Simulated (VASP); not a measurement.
All values below come from PBE GGA, VASP's PBE PAW potentials (set 64) (plane waves; VASP).

VASP input:

### KPOINTS
```
Automatic mesh
0
Gamma
16 16 16
0 0 0
```

INCAR:
```
ALGO = Normal
EDIFF = 1E-7
ENCUT = 480
GGA = PE
ISIF = 2
ISMEAR = 1
LASPH = .TRUE.
LCHARG = .FALSE.
LMAXMIX = 4
LREAL = .FALSE.
LWAVE = .FALSE.
NELM = 100
PREC = Accurate
SIGMA = 0.1
SYSTEM = Rh
```

### POSCAR
```
Rh
1
    0.0000000000     1.9163204633     1.9163204633
    1.9115416093     0.0047788540     1.9115416093
    1.9115416093     1.9115416093     0.0047788540
Rh
1
Direct
  0.0000000000   0.0000000000   0.0000000000
```

POTCAR, in this order: Rh_pv (PBE.64 set). Program: vasp_std.

What VASP printed:

OUTCAR:
```
 ion  position               nearest neighbor table
   1  0.000  0.000  0.000-
  LATTYP: Found a body centered orthorhombic cell.
 ALAT       =     2.6965697488
 B/A-ratio  =     1.0050125313
 C/A-ratio  =     1.4177579572
 Subroutine PRICEL returns:
 Original cell was already a primitive cell.
 Subroutine GETGRP returns: Found  8 space group operations
The static configuration has the point symmetry D_2h.
The dynamic configuration has the point symmetry D_2h.
 Subroutine INISYM returns: Found  8 space group operations
 Subroutine IBZKPT returns following result:
 Found    621 irreducible k-points:

 Following reciprocal coordinates:
            Coordinates               Weight
  0.000000  0.000000  0.000000      1.000000
  0.062500  0.000000  0.000000      4.000000
  0.125000  0.000000  0.000000      4.000000
  0.187500  0.000000  0.000000      4.000000
  0.250000  0.000000  0.000000      4.000000
  0.312500  0.000000  0.000000      4.000000
  0.375000  0.000000  0.000000      4.000000
  0.437500  0.000000  0.000000      4.000000
  0.500000  0.000000  0.000000      2.000000
  0.000000  0.062500 -0.000000      4.000000
  0.062500  0.062500  0.000000      4.000000
  0.125000  0.062500  0.000000      8.000000
  0.187500  0.062500  0.000000      8.000000
  0.250000  0.062500 -0.000000      8.000000
  0.312500  0.062500  0.000000      8.000000
  0.375000  0.062500  0.000000      8.000000
  0.437500  0.062500  0.000000      8.000000
  0.500000  0.062500 -0.000000      8.000000
 -0.437500  0.062500 -0.000000      8.000000
 -0.375000  0.062500 -0.000000      8.000000
 -0.312500  0.062500 -0.000000      8.000000
 -0.250000  0.062500  0.000000      8.000000
 -0.187500  0.062500  0.000000      8.000000
 -0.125000  0.062500  0.000000      8.000000
 -0.062500  0.062500 -0.000000      8.000000
  0.000000  0.125000 -0.000000      4.000000
  0.062500  0.125000  0.000000      8.000000
  0.125000  0.125000  0.000000      4.000000
  0.187500  0.125000  0.000000      8.000000
  0.250000  0.125000  0.000000      8.000000
  0.312500  0.125000 -0.000000      8.000000
  0.375000  0.125000  0.000000      8.000000
  0.437500  0.125000  0.000000      8.000000
  0.500000  0.125000 -0.000000      8.000000
 -0.437500  0.125000 -0.000000      8.000000
 -0.375000  0.125000  0.000000      8.000000
 -0.312500  0.125000  0.000000      8.000000
 -0.250000  0.125000  0.000000      8.000000
 -0.187500  0.125000  0.000000      8.000000
 -0.125000  0.125000 -0.000000      8.000000
   k-points           NKPTS =    621   k-points in BZ     NKDIM =    621   number of bands    NBANDS=     11
   number of dos      NEDOS =    301   number of ions     NIONS =      1
   total plane-waves  NPLWV =   8000
   dimension x,y,z NGX =    20 NGY =   20 NGZ =   20
   dimension x,y,z NGXF=    40 NGYF=   40 NGZF=   40
   ions per type =               1
   PREC   = accura    normal or accurate (medium, high low for compatibility)
   ISTART =      0    job   : 0-new  1-cont  2-samecut
   ICHARG =      2    charge: 1-file 2-atom 10-const
   ISPIN  =      1    spin polarized calculation?
   LNONCOLLINEAR =      F non collinear calculations
   LSORBIT =      F    spin-orbit coupling
   INIWAV =      1    electr: 0-lowe 1-rand  2-diag
   ENCUT  =  480.0 eV  35.28 Ry    5.94 a.u.   4.84  4.83  4.83*2*pi/ulx,y,z
   NELM   =    100;   NELMIN=  2; NELMDL= -5     # of ELM steps
   EDIFF  = 0.1E-06   stopping-criterion for ELM
   LREAL  =      F    real-space projection
   NLSPLINE    = F    spline interpolate recip. space projectors
...
```

**OSZICAR**
```
       N       E                     dE             d eps       ncg     rms          rms(c)
DAV:   1     0.109905454453E+03    0.10991E+03   -0.90218E+03 13721   0.137E+03
DAV:   2    -0.633630606549E+01   -0.11624E+03   -0.11137E+03 14083   0.375E+02
DAV:   3    -0.774757363358E+01   -0.14113E+01   -0.14043E+01 15906   0.473E+01
DAV:   4    -0.775610331283E+01   -0.85297E-02   -0.85289E-02 14864   0.380E+00
DAV:   5    -0.775624088784E+01   -0.13758E-03   -0.13757E-03 15766   0.451E-01    0.974E+00
DAV:   6    -0.727598097158E+01    0.48026E+00   -0.11642E+00 14274   0.159E+01    0.337E+00
DAV:   7    -0.726052652758E+01    0.15454E-01   -0.20198E-02 15288   0.181E+00    0.165E+00
DAV:   8    -0.725710892694E+01    0.34176E-02   -0.33290E-03 14199   0.915E-01    0.174E-01
DAV:   9    -0.725699993318E+01    0.10899E-03   -0.94471E-05 15780   0.159E-01    0.161E-02
DAV:  10    -0.725700302535E+01   -0.30922E-05   -0.34759E-06 14838   0.272E-02    0.230E-03
DAV:  11    -0.725700308922E+01   -0.63864E-07   -0.26082E-07 15396   0.726E-03
   1 F= -.72570031E+01 E0= -.72569164E+01  d E =-.260108E-03
```

### OUTCAR
```
------------------------ aborting loop because EDIFF is reached ----------------------------------------
  FORCE on cell =-STRESS in cart. coord.  units (eV):
  Direction    XX          YY          ZZ          XY          YZ          ZX
  --------------------------------------------------------------------------------------
  Total        0.1296479      0.1305799      0.1305799     -0.0000000     -0.0829425      0.0000000
  in kB       14.8695408     14.9764291     14.9764291     -0.0000000     -9.5128126      0.0000000
  external PRESSURE =      14.9407997 kB  Pullay stress =       0.0000000 kB
  volume of cell :       13.97
      direct lattice vectors                 reciprocal lattice vectors
     0.000000000  1.916320463  1.916320463    -0.261568986  0.260916694  0.260916694
     1.911541609  0.004778854  1.911541609     0.261568986 -0.262224547  0.262224547
     1.911541609  1.911541609  0.004778854     0.261568986  0.262224547 -0.262224547
 POSITION                                       TOTAL-FORCE (eV/Angst)
 -----------------------------------------------------------------------------------
      0.00000      0.00000      0.00000         0.000000      0.000000     -0.000000
 -----------------------------------------------------------------------------------
    total drift:                               -0.000000     -0.000000     -0.000000
  FREE ENERGIE OF THE ION-ELECTRON SYSTEM (eV)
  ---------------------------------------------------
  free  energy   TOTEN  =        -7.2570030892 eV

  energy  without entropy=       -7.2567429808  energy(sigma->0) =       -7.25691639
```
(Selected blocks of OUTCAR.)

The compound is Rh in the fcc structure. This cell was strained or had an atom moved on purpose.
